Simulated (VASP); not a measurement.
# A VASP study of ZnPbN2 (RPBE): structure first, properties next, part 2 of 5

Wanted: the relaxed cell of ZnPbN2 and its properties. The cell is invented: it takes the structure of a Materials Project entry for ZnGeAs2 (space group 115 there), with some of its atoms replaced by other elements, volume scaled by an estimate. It may not be a known or stable phase.

VASP 6.6.1, plane waves and PAW; the level of theory is named at each step.

Still holding for the runs below: The k-mesh is coarse for a metal. The electron count would fill whole bands, but the bands touch or overlap. That can be a semimetal, a small gap that the functional closes or, with several bands partly filled, an ordinary metal.

So far. Step 2 (Rough relaxation of the start cell): It ends with a largest force of 0.038 eV/Å and a pressure of -0.20 GPa.

## 3. Relaxing cell and atoms (RPBE)

Level of this step: RPBE; plane waves and PAW (Pb_d, Zn, N); invented cell (VASP).

Properties are meant for the cell that this level of theory prefers, so cell and atoms are relaxed first (ISIF = 3) until forces and stress are small; EDIFFG sets the threshold.

The input, INCAR:

```
SYSTEM = ZnPbN2
PREC = Accurate
ENCUT = 520
EDIFF = 1E-06
NELM = 100
ISMEAR = 0
SIGMA = 0.05
LREAL = .FALSE.
ALGO = Normal
GGA = RP
NBANDS = 24
LORBIT = 11
LWAVE = .FALSE.
LCHARG = .FALSE.
KPAR = 2
IBRION = 2
NSW = 60
ISIF = 3
EDIFFG = -0.01
```

The input, POSCAR:

```
ZnPbN2
1.0
    3.5845744788      0.0000000000      0.0000000000
    0.0000000000      3.5845744788      0.0000000000
    0.0000000000      0.0000000000      4.8762774776
Pb Zn N
1 1 2
Direct
    0.0000000000      0.0000000000      0.5000000000
    0.5000000000      0.5000000000      0.0000000000
    0.5000000000      0.0000000000      0.7753341014
    0.0000000000      0.5000000000      0.2246658986
```

The input, KPOINTS:

```
Automatic mesh
0
Gamma
6 6 5
0 0 0
```

The projector-augmented-wave data sets are Pb_d, Zn and N (PBE family, release 64).

Started as:

```console
mpirun -np 2 vasp_std
```

What it wrote:

```text
[banner, memory and clock lines left out]
running    2 mpi-ranks, on    1 nodes
 distrk:  each k-point on    1 cores,    2 groups
 distr:  one band on    1 cores,    1 groups

 POSCAR found type information on POSCAR PbZnN
 POSCAR found :  3 types and       4 ions
 [... a notice as in an earlier step ...]

 LDA part: xc-table for (Slater+PW92), standard interpolation
 POSCAR, INCAR and KPOINTS ok, starting setup
 FFT: planning ... GRIDC
 FFT: planning ... GRID_SOFT
 FFT: planning ... GRID
 WAVECAR not read
 entering main loop
       N       E                     dE             d eps       ncg     rms          rms(c)
DAV:   1     0.327678447358E+03    0.32768E+03   -0.18349E+04  1448   0.193E+03
DAV:   2     0.122113791057E+02   -0.31547E+03   -0.30473E+03  1592   0.434E+02
DAV:   3    -0.201174719269E+02   -0.32329E+02   -0.31890E+02  1792   0.146E+02
DAV:   4    -0.211172711043E+02   -0.99980E+00   -0.99781E+00  1656   0.298E+01
DAV:   5    -0.211477768082E+02   -0.30506E-01   -0.30499E-01  1912   0.527E+00    0.112E+01
DAV:   6    -0.175806950670E+02    0.35671E+01   -0.97022E+00  2616   0.797E+01    0.540E+00
DAV:   7    -0.178586581724E+02   -0.27796E+00   -0.34177E+00  1480   0.148E+01    0.356E+00
DAV:   8    -0.178469032108E+02    0.11755E-01   -0.43124E-01  2224   0.629E+00    0.134E+00
DAV:   9    -0.178271380564E+02    0.19765E-01   -0.79758E-02  2304   0.356E+00    0.429E-01
DAV:  10    -0.178273199035E+02   -0.18185E-03   -0.15323E-02  1672   0.820E-01    0.185E-01
DAV:  11    -0.178281339876E+02   -0.81408E-03   -0.15648E-03  1704   0.290E-01    0.932E-02
DAV:  12    -0.178281035170E+02    0.30471E-04   -0.11033E-04  1920   0.103E-01    0.300E-02
DAV:  13    -0.178281147963E+02   -0.11279E-04   -0.34374E-05  1856   0.100E-01    0.157E-02
DAV:  14    -0.178281153664E+02   -0.57010E-06   -0.12298E-05  2072   0.646E-02    0.286E-03
DAV:  15    -0.178281152199E+02    0.14648E-06   -0.24080E-06  1552   0.158E-02
   1 F= -.17828115E+02 E0= -.17827897E+02  d E =-.178281E+02
 curvature:   0.00 expect dE= 0.000E+00 dE for cont linesearch  0.000E+00
 trial: gam= 0.00000 g(F)=  0.737E-04 g(S)=  0.509E-03 ort = 0.000E+00 (trialstep = 0.100E+01)
 search vector abs. value=  0.583E-03
 bond charge predicted
       N       E                     dE             d eps       ncg     rms          rms(c)
DAV:   1    -0.178334904562E+02   -0.53751E-02   -0.13864E-01  1816   0.668E+00    0.479E-01
DAV:   2    -0.178290779287E+02    0.44125E-02   -0.16930E-02  1792   0.295E+00    0.192E-01
DAV:   3    -0.178284550858E+02    0.62284E-03   -0.16381E-03  1976   0.765E-01    0.789E-02
DAV:   4    -0.178283693895E+02    0.85696E-04   -0.23826E-04  2336   0.257E-01    0.272E-02
DAV:   5    -0.178283644715E+02    0.49181E-05   -0.39672E-05  2072   0.913E-02    0.408E-03
DAV:   6    -0.178283649736E+02   -0.50216E-06   -0.56389E-06  1656   0.265E-02
   2 F= -.17828365E+02 E0= -.17828147E+02  d E =-.249754E-03
[...]
3 F= -.17828368E+02 E0= -.17828150E+02  d E =-.252964E-03
[...]
4 F= -.17828370E+02 E0= -.17828151E+02  d E =-.254383E-03
 curvature:  -0.45 expect dE=-0.389E-04 dE for cont linesearch -0.207E-07
 trial: gam= 0.15600 g(F)=  0.253E-04 g(S)=  0.604E-04 ort =-0.515E-05 (trialstep = 0.982E+00)
 search vector abs. value=  0.983E-04
 bond charge predicted
       N       E                     dE             d eps       ncg     rms          rms(c)
DAV:   1    -0.178285295568E+02   -0.15957E-03   -0.12763E-02  1440   0.106E+00    0.812E-02
DAV:   2    -0.178284647221E+02    0.64835E-04   -0.47046E-04  1920   0.364E-01    0.419E-02
DAV:   3    -0.178284335838E+02    0.31138E-04   -0.43613E-05  2080   0.120E-01    0.159E-02
DAV:   4    -0.178284288299E+02    0.47539E-05   -0.80370E-06  2136   0.393E-02    0.316E-03
DAV:   5    -0.178284286983E+02    0.13166E-06   -0.13504E-06   928   0.171E-02
   5 F= -.17828429E+02 E0= -.17828211E+02  d E =-.590958E-04
 trial-energy change:   -0.000059  1 .order   -0.000057   -0.000083   -0.000031
 step:   1.5542(harm=  1.5542)  dis= 0.00154  next Energy=   -17.828436 (dE=-0.660E-04)
 reached required accuracy - stopping structural energy minimisation
```

Run time: 77 s. Hardware: 2 MPI ranks of AMD EPYC 7R43, shared host; peak memory 0.33 GiB; 2.5 min of CPU time.

Parts of OUTCAR (step 3):

```text
  LATTYP: Found a simple tetragonal cell.
 ALAT       =     3.5845744788
 C/A-ratio  =     1.3603504423

The static configuration has the point symmetry D_2d.

 Found     30 irreducible k-points:

   k-points           NKPTS =     30   k-points in BZ     NKDIM =     30   number of bands    NBANDS=     24

   dimension x,y,z NGX =    28 NGY =   28 NGZ =   36
   dimension x,y,z NGXF=    56 NGYF=   56 NGZF=   72

   ENCUT  =  520.0 eV  38.22 Ry    6.18 a.u.   6.66  6.66  9.07*2*pi/ulx,y,z

   NELECT =      36.0000    total number of electrons

 E-fermi :   4.3475

 k-point     1 :       0.0000    0.0000    0.0000
  band No.  band energies     occupation
    ...
     15       1.8282      2.00000
     16       3.3096      2.00000
     17       4.3246      1.48214
     18       4.3353      1.26903
     19       4.3353      1.26903
     20       7.3159      0.00000
     21       9.3477      0.00000
     22      12.3166      0.00000
     23      12.3166      0.00000
     24      13.3826      0.00000

 k-point     2 :       0.1667    0.0000    0.0000
  band No.  band energies     occupation
    ...
     14       1.2717      2.00000
     15       2.0504      2.00000
     16       2.5137      2.00000
     17       3.9909      2.00000
     18       4.2484      1.99495
     19       5.0073      0.00000
     20       7.9672      0.00000
     21       9.4574      0.00000
     22      11.9246      0.00000
     23      12.4549      0.00000
    ...

  Total       -0.0028329     -0.0028329      0.0353676      0.0000000      0.0000000     -0.0000000
  in kB       -0.0726668     -0.0726668      0.9072158      0.0000000      0.0000000     -0.0000000
  external PRESSURE =       0.2539607 kB  Pullay stress =       0.0000000 kB

  energy-cutoff  :      520.00
  volume of cell :       62.46
      direct lattice vectors                 reciprocal lattice vectors
     3.578247492  0.000000000  0.000000000     0.279466415  0.000000000 -0.000000000
     0.000000000  3.578247492  0.000000000     0.000000000  0.279466415  0.000000000
     0.000000000  0.000000000  4.878263518    -0.000000000  0.000000000  0.204990976

 POSITION                                       TOTAL-FORCE (eV/Angst)
 -----------------------------------------------------------------------------------
      0.00000      0.00000      2.43913        -0.000000      0.000000      0.000000
      1.78912      1.78912      0.00000         0.000000     -0.000000      0.000000
      1.78912      0.00000      3.78447         0.000000      0.000000      0.001202
      0.00000      1.78912      1.09380        -0.000000      0.000000     -0.001202
 -----------------------------------------------------------------------------------
    total drift:                                0.000000      0.000000      0.000000

  FREE ENERGIE OF THE ION-ELECTRON SYSTEM (eV)
  ---------------------------------------------------
  free  energy   TOTEN  =       -17.8284286983 eV

  energy  without entropy=      -17.8279937958  energy(sigma->0) =      -17.82821125

 total charge
# of ion       s       p       d       tot
------------------------------------------
    1        1.199   0.877   9.927  12.003
    2        0.489   0.460   9.818  10.767
    3        1.278   2.311   0.000   3.588
    4        1.278   2.311   0.000   3.588
--------------------------------------------------
tot          4.243   5.959  19.745  29.947

[... 2 parts as in an earlier step ...]

[... 7 further parts left out ...]
```

CONTCAR:

```
ZnPbN2
   1.00000000000000
     3.5782474917780069    0.0000000000000000    0.0000000000000000
     0.0000000000000000    3.5782474917780069    0.0000000000000000
     0.0000000000000000    0.0000000000000000    4.8782635181559746
  Pb              Zn              N
     1     1     2
Direct
     0.0000000000000000    0.0000000000000000    0.5000000000000000
     0.5000000000000000    0.5000000000000000    0.0000000000000000
     0.5000000000000000    0.0000000000000000    0.7757815908053958
     0.0000000000000000    0.5000000000000000    0.2242184091946043
```

The steps of the relaxation:

```
step  energy less that of the first step (eV)  largest force (eV/Å)  pressure (GPa)  volume (Å³)
   1                                   0.0000                0.0276           -0.27        62.66
   2                                  -0.0003                0.0152            0.08        62.41
   3                                  -0.0003                0.0157            0.08        62.43
   4                                  -0.0003                0.0162            0.07        62.44
   5                                  -0.0003                0.0012            0.03        62.46
```

| conventional cell, symmetrised | before | after | change |
| --- | --- | --- | --- |
| a (Å) | 3.585 | 3.578 | -0.2 % |
| b (Å) | 3.585 | 3.578 | -0.2 % |
| c (Å) | 4.876 | 4.878 | +0.0 % |
| volume (Å³/atom) | 15.66 | 15.62 | -0.3 % |

Final coordinates:

```cif
data_structure
_symmetry_space_group_name_H-M 'P 1'
_symmetry_Int_Tables_number 1
_cell_length_a 3.5782
_cell_length_b 3.5782
_cell_length_c 4.8783
_cell_angle_alpha 90.000
_cell_angle_beta 90.000
_cell_angle_gamma 90.000
_cell_volume 62.46
loop_
_atom_site_label
_atom_site_type_symbol
_atom_site_fract_x
_atom_site_fract_y
_atom_site_fract_z
_atom_site_occupancy
Pb1 Pb 0.00000 0.00000 0.50000 1
Zn2 Zn 0.50000 0.50000 0.00000 1
N3 N 0.50000 0.00000 0.77578 1
N4 N 0.00000 0.50000 0.22422 1
```

Numbers from this step:

```
irreducible k-points            : 30
free energy (TOTEN)             : -17.83 eV
energy at zero smearing         : -17.83 eV
Fermi energy                    : 4.348 eV
pressure                        : 0.02540 GPa
SCF cycles over all ionic steps : 34
```

It ends with a largest force of 0.001 eV/Å and a pressure of 0.03 GPa.

## 4. Single point with fields (RPBE)

A single point on the relaxed cell gives a clean self-consistent state, with density, ELF and potential written out.

Edit INCAR of step 3 so:

```diff
@@ -13,7 +13,5 @@
 LWAVE = .FALSE.
-LCHARG = .FALSE.
-KPAR = 2
-IBRION = 2
-NSW = 60
-ISIF = 3
-EDIFFG = -0.01
+LCHARG = .TRUE.
+ISIF = 2
+LELF = .TRUE.
+LVHAR = .TRUE.
```

The input, POSCAR:

```
ZnPbN2
1.0
    3.5782474918      0.0000000000      0.0000000000
    0.0000000000      3.5782474918      0.0000000000
    0.0000000000      0.0000000000      4.8782635182
Pb Zn N
1 1 2
Direct
    0.0000000000      0.0000000000      0.5000000000
    0.5000000000      0.5000000000      0.0000000000
    0.5000000000      0.0000000000      0.7757815908
    0.0000000000      0.5000000000      0.2242184092
```

KPOINTS is that of step 3.

Started as:

```console
mpirun -np 2 vasp_std
```

What it wrote:

```text
[banner, memory and clock lines left out]
running    2 mpi-ranks, on    1 nodes
 distrk:  each k-point on    2 cores,    1 groups
 distr:  one band on    1 cores,    2 groups

 POSCAR found type information on POSCAR PbZnN
 POSCAR found :  3 types and       4 ions
 [... a notice as in an earlier step ...]

 LDA part: xc-table for (Slater+PW92), standard interpolation
 POSCAR, INCAR and KPOINTS ok, starting setup
 FFT: planning ... GRIDC
 FFT: planning ... GRID_SOFT
 FFT: planning ... GRID
 WAVECAR not read
 entering main loop
       N       E                     dE             d eps       ncg     rms          rms(c)
DAV:   1     0.327422643947E+03    0.32742E+03   -0.18345E+04  1448   0.194E+03
DAV:   2     0.134826790424E+02   -0.31394E+03   -0.30266E+03  1520   0.429E+02
DAV:   3    -0.200317618642E+02   -0.33514E+02   -0.32858E+02  1840   0.147E+02
DAV:   4    -0.211162361608E+02   -0.10845E+01   -0.10810E+01  1600   0.309E+01
DAV:   5    -0.211508917046E+02   -0.34656E-01   -0.34649E-01  1880   0.561E+00    0.112E+01
DAV:   6    -0.175820406209E+02    0.35689E+01   -0.96716E+00  2648   0.796E+01    0.546E+00
DAV:   7    -0.178584547197E+02   -0.27641E+00   -0.34015E+00  1480   0.148E+01    0.357E+00
DAV:   8    -0.178476650752E+02    0.10790E-01   -0.43273E-01  2232   0.633E+00    0.133E+00
DAV:   9    -0.178272603814E+02    0.20405E-01   -0.80992E-02  2264   0.361E+00    0.426E-01
DAV:  10    -0.178275208652E+02   -0.26048E-03   -0.15858E-02  1680   0.838E-01    0.184E-01
DAV:  11    -0.178283251704E+02   -0.80431E-03   -0.15513E-03  1680   0.296E-01    0.918E-02
DAV:  12    -0.178282959844E+02    0.29186E-04   -0.10140E-04  1880   0.993E-02    0.303E-02
DAV:  13    -0.178283078674E+02   -0.11883E-04   -0.36959E-05  1784   0.102E-01    0.156E-02
DAV:  14    -0.178283084546E+02   -0.58721E-06   -0.12199E-05  2072   0.662E-02    0.264E-03
DAV:  15    -0.178283082960E+02    0.15858E-06   -0.21573E-06  1464   0.151E-02
   1 F= -.17828308E+02 E0= -.17828091E+02  d E =-.434900E-03
```

Elapsed: 32 s, on 2 MPI ranks; peak memory 0.26 GiB; 61 s of CPU time.

OUTCAR, selected parts (step 4):

```text
  LATTYP: Found a simple tetragonal cell.
 ALAT       =     3.5782474918
 C/A-ratio  =     1.3633108189

The static configuration has the point symmetry D_2d.

 Found     30 irreducible k-points:

   ENCUT  =  520.0 eV  38.22 Ry    6.18 a.u.   6.65  6.65  9.07*2*pi/ulx,y,z

   NELECT =      36.0000    total number of electrons

 E-fermi :   4.3475

 k-point     1 :       0.0000    0.0000    0.0000
  band No.  band energies     occupation
    ...
     15       1.8282      2.00000
     16       3.3096      2.00000
     17       4.3247      1.48226
     18       4.3354      1.26897
     19       4.3354      1.26897
     20       7.3158      0.00000
     21       9.3476      0.00000
     22      12.3166      0.00000
     23      12.3166      0.00000
     24      13.3826      0.00000

 k-point     2 :       0.1667    0.0000    0.0000
  band No.  band energies     occupation
    ...
     14       1.2717      2.00000
     15       2.0504      2.00000
     16       2.5137      2.00000
     17       3.9910      2.00000
     18       4.2484      1.99495
     19       5.0073      0.00000
     20       7.9672      0.00000
     21       9.4574      0.00000
     22      11.9246      0.00000
     23      12.4549      0.00000
    ...

  Total        0.0005930      0.0005930      0.0380606      0.0000000      0.0000000     -0.0000000
  in kB        0.0152099      0.0152099      0.9762923      0.0000000      0.0000000     -0.0000000
  external PRESSURE =       0.3355707 kB  Pullay stress =       0.0000000 kB

  energy-cutoff  :      520.00
  volume of cell :       62.46
      direct lattice vectors                 reciprocal lattice vectors
     3.578247492  0.000000000  0.000000000     0.279466415  0.000000000  0.000000000
     0.000000000  3.578247492  0.000000000     0.000000000  0.279466415  0.000000000
     0.000000000  0.000000000  4.878263518     0.000000000  0.000000000  0.204990976

 POSITION                                       TOTAL-FORCE (eV/Angst)
 -----------------------------------------------------------------------------------
      0.00000      0.00000      2.43913         0.000000      0.000000      0.000000
      1.78912      1.78912      0.00000         0.000000     -0.000000      0.000000
      1.78912      0.00000      3.78447        -0.000000      0.000000      0.001377
      0.00000      1.78912      1.09380         0.000000      0.000000     -0.001377
 -----------------------------------------------------------------------------------
    total drift:                                0.000000      0.000000      0.000000

  FREE ENERGIE OF THE ION-ELECTRON SYSTEM (eV)
  ---------------------------------------------------
  free  energy   TOTEN  =       -17.8283082960 eV

  energy  without entropy=      -17.8278733959  energy(sigma->0) =      -17.82809085

[... 5 parts as in an earlier step ...]

[... 6 further parts left out ...]
```

This step gave:

| Property | Result |
| --- | --- |
| SCF cycles | 15 |
| pressure | 0.03356 GPa |

Valence electrons inside each PAW sphere by angular momentum. Sphere charges, by row:

```
atom  s (e)  p (e)  d (e)  tot (e)
 Pb1  1.199  0.877  9.927       12
 Zn2  0.489   0.46  9.818    10.77
  N3  1.278  2.311      0    3.588
  N4  1.278  2.311      0    3.588
```

Electrostatic potential energy in the ac plane at fractional y = 0.000, with atoms of Pb and N within 0.2 Å of it. With pseudopotentials it is smooth inside the atoms' cores, unlike the true potential.

Ten even steps from '_' (-85 eV) to '@' (4 eV), each cell a mean:
```
@@@@@@@@@@@@@@@@@@@@@@@@@@@@
@@@@@@@@@@@@####%%@@@@@@@@@@
@@@@@@@@@@##====++##@@@@@@@@
@@@@@@@@%%++==++==**@@@@@@@@
%%@@@@@@%%++======**@@@@@@%%
**##%%@@%%##++==++##@@%%%%##
----++##@@@@%%%%%%@@%%##++--
__..--**%%@@@@@@@@@@%%++::__
____..++%%@@@@@@@@@@##==..__
____..==%%@@@@@@@@@@##--..__
____::++%%@@@@@@@@@@##++::__
::--==##%%@@@@@@@@@@%%**==::
++**##%%@@@@@@@@@@@@@@%%##**
%%%%@@@@@@@@@@@@@@@@@@@@@@%%
@@@@@@@@@@@@@@@@@@@@@@@@@@@@
@@@@@@@@@@@@@@@@@@@@@@@@@@@@
@@@@@@@@@@@@@@@@@@@@@@@@@@@@
@@@@@@@@@@@@@@@@@@@@@@@@@@@@
@@@@@@@@@@@@@@@@@@@@@@@@@@@@
```
Columns run along a (3.6 Å; values clipped at the 3rd and 97th percentile), rows up along c (4.9 Å). Atoms in or near the plane, at fractional coordinates: Pb at (0.00, 0.50), N at (0.50, 0.78).

ELF in the ac plane at fractional y = 0.000, with atoms of Pb and N within 0.2 Å of it. It is the smooth field of the valence electrons, not physical close to the nuclei.

Ten even steps from '_' (0.01) to '@' (0.82), each cell a mean:
```
______::++##%%@@%%##==..____
____..==##@@@@@@@@%%**--..__
____::++%%@@%%%%%%@@%%==::__
....--**@@%%++::**@@%%++::..
------++@@@@++--**@@%%==----
++======##@@%%##%%@@##======
--======++%%@@@@@@##======--
....--++==++####**++====--..
::..::====--======--====....
--..::++==--::::::--++==....
__..--++==::......--++++--..
::--++++==::..__..::==++==--
++++++==--..______::--==++++
------::..__________..::----
::......______________......
____________________________
____________________________
__________..::::::..________
________::==++++++--..______
```
Columns run along a (3.6 Å), rows up along c (4.9 Å). Atoms in or near the plane, at fractional coordinates: Pb at (0.00, 0.50), N at (0.50, 0.78).

Valence density in the ac plane at fractional y = 0.000, with atoms of Pb and N within 0.2 Å of it. It is the smooth field of the valence electrons, not physical close to the nuclei.

Ten even steps from '_' (0.0 e/Å³) to '@' (7.9 e/Å³), each cell a mean:
```
____________________________
____________......__________
__________..----::..________
________..::====--::________
________..::--==--::________
..______....::--::..________
--::..______......____....::
**++--..______________..--++
@@##==::______________::++%%
@@%%==::______________::++%%
##**--..______________::==**
==--::________________..::--
....______________________..
____________________________
____________________________
____________________________
____________________________
____________________________
____________________________
```
Columns run along a (3.6 Å), rows up along c (4.9 Å). Atoms in or near the plane, at fractional coordinates: Pb at (0.00, 0.50), N at (0.50, 0.78).

In this run the pressure is 0.03 GPa, small enough to go on; single stress components reach 0.10 GPa.

(Continued in part 3 of 5.)

[Lines on the potential files, build, host, timing and source positions are cut from VASP's logs without a mark.]

[Logs are printed without paths, hosts, clocks, repeated set-up lines and the standing remarks that a program may print on its own settings, such as how far it seeks lower states.]

[Hosts, paths, dates, database ids (printed as entryN), source tags and the programs' standing remarks are cut or masked in the printed files.]

[A measured line is paired with the nearest computed mode of its activity, which favours agreement.]

[In band tables of VASP the shares of atoms and orbitals are scaled to a sum of 1 inside the atoms' spheres.]
